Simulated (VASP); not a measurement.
OSZICAR of a VASP run on Tm (hcp):

**OSZICAR**
```
       N       E                     dE             d eps       ncg     rms          rms(c)
DAV:   1     0.677418677837E+02    0.67742E+02   -0.84646E+03  1664   0.131E+03
DAV:   2    -0.365890071103E+01   -0.71401E+02   -0.70299E+02  1687   0.409E+02
DAV:   3    -0.814719170592E+01   -0.44883E+01   -0.42258E+01  2701   0.627E+01
DAV:   4    -0.826013717232E+01   -0.11295E+00   -0.11144E+00  2629   0.846E+00
DAV:   5    -0.826155040034E+01   -0.14132E-02   -0.14127E-02  2408   0.836E-01    0.239E+01
DAV:   6    -0.826490713161E+01   -0.33567E-02   -0.32314E-02  2515   0.226E+00    0.142E+01
DAV:   7    -0.828489434290E+01   -0.19987E-01   -0.58186E-02  2484   0.296E+00    0.400E-01
DAV:   8    -0.828486504052E+01    0.29302E-04   -0.31584E-03  2154   0.499E-01    0.124E-01
DAV:   9    -0.828488745800E+01   -0.22417E-04   -0.24731E-04  2667   0.168E-01    0.298E-02
DAV:  10    -0.828488079994E+01    0.66581E-05   -0.31977E-05  2345   0.537E-02    0.398E-02
DAV:  11    -0.828488187354E+01   -0.10736E-05   -0.37243E-06  1909   0.188E-02    0.137E-03
DAV:  12    -0.828488216329E+01   -0.28976E-06   -0.21440E-07  1042   0.590E-03
   1 F= -.82848822E+01 E0= -.82857806E+01  d E =-.828488E+01
       N       E                     dE             d eps       ncg     rms          rms(c)
DAV:   1    -0.852881777073E+01   -0.24394E+00   -0.46096E+00  2057   0.250E+01    0.301E+00
DAV:   2    -0.837365124633E+01    0.15517E+00   -0.35632E-01  2064   0.705E+00    0.133E+00
DAV:   3    -0.830396790447E+01    0.69683E-01   -0.16545E-01  2495   0.416E+00    0.395E-01
DAV:   4    -0.830417729941E+01   -0.20939E-03   -0.79894E-03  2389   0.884E-01    0.274E-01
DAV:   5    -0.830462570026E+01   -0.44840E-03   -0.13389E-03  2270   0.348E-01    0.265E-02
DAV:   6    -0.830462063847E+01    0.50618E-05   -0.61833E-05  2731   0.703E-02    0.190E-02
DAV:   7    -0.830462095972E+01   -0.32124E-06   -0.39091E-06  1649   0.172E-02
   2 F= -.83046210E+01 E0= -.83056000E+01  d E =-.197388E-01
       N       E                     dE             d eps       ncg     rms          rms(c)
DAV:   1    -0.831332018314E+01   -0.86995E-02   -0.15926E-01  1895   0.469E+00    0.550E-01
DAV:   2    -0.830809499252E+01    0.52252E-02   -0.12426E-02  1992   0.130E+00    0.247E-01
DAV:   3    -0.830566255759E+01    0.24324E-02   -0.55667E-03  2480   0.768E-01    0.791E-02
DAV:   4    -0.830566939857E+01   -0.68410E-05   -0.28209E-04  2353   0.166E-01    0.555E-02
DAV:   5    -0.830568836055E+01   -0.18962E-04   -0.45689E-05  2233   0.657E-02    0.507E-03
DAV:   6    -0.830568748997E+01    0.87058E-06   -0.20758E-06  1428   0.143E-02
   3 F= -.83056875E+01 E0= -.83066562E+01  d E =-.208053E-01
       N       E                     dE             d eps       ncg     rms          rms(c)
DAV:   1    -0.830573735870E+01   -0.48998E-04   -0.11682E-03  1824   0.405E-01    0.491E-02
DAV:   2    -0.830569847291E+01    0.38886E-04   -0.96375E-05  2008   0.119E-01    0.218E-02
DAV:   3    -0.830567943086E+01    0.19042E-04   -0.40877E-05  2498   0.656E-02    0.661E-03
DAV:   4    -0.830567954175E+01   -0.11089E-06   -0.19547E-06  1209   0.151E-02
   4 F= -.83056795E+01 E0= -.83066471E+01  d E =-.207974E-01
       N       E                     dE             d eps       ncg     rms          rms(c)
DAV:   1    -0.830572754046E+01   -0.48110E-04   -0.15014E-03  1962   0.308E-01    0.299E-02
DAV:   2    -0.830570702616E+01    0.20514E-04   -0.52310E-05  2310   0.939E-02    0.172E-02
DAV:   3    -0.830569582165E+01    0.11205E-04   -0.13348E-05  2486   0.364E-02    0.738E-03
DAV:   4    -0.830569601863E+01   -0.19698E-06   -0.20090E-06  1183   0.121E-02
   5 F= -.83056960E+01 E0= -.83066404E+01  d E =-.164769E-04
       N       E                     dE             d eps       ncg     rms          rms(c)
DAV:   1    -0.830571413171E+01   -0.18310E-04   -0.75253E-04  1957   0.219E-01    0.214E-02
DAV:   2    -0.830570363368E+01    0.10498E-04   -0.26303E-05  2354   0.667E-02    0.122E-02
DAV:   3    -0.830569808119E+01    0.55525E-05   -0.65900E-06  2401   0.255E-02    0.524E-03
DAV:   4    -0.830569817251E+01   -0.91322E-07   -0.93009E-07   863   0.893E-03
   6 F= -.83056982E+01 E0= -.83066253E+01  d E =-.186308E-04
```

Q: Which electronic solver shows in the log?

A: It is blocked Davidson (ALGO = Normal, or the opening steps of other solvers). The INCAR had ALGO = Normal.

Q: Can the final energy be trusted as converged?

A: Self-consistency was reached. It stopped with EDIFF = 1E-6, NELM = 100, NSW = 60 and EDIFFG = -0.01 after 6 ionic steps (RPBE GGA, plane waves, VASP's PBE PAW potentials (set 64)). The 4f electrons are frozen in the core of the lanthanide potential, so 4f levels and their magnetism are missing. Energy and stress use the plane-wave basis of the starting cell.

The compound is Tm in the hcp structure. This run relaxes it. Symmetry was kept, so distortions that lower it aren't found.
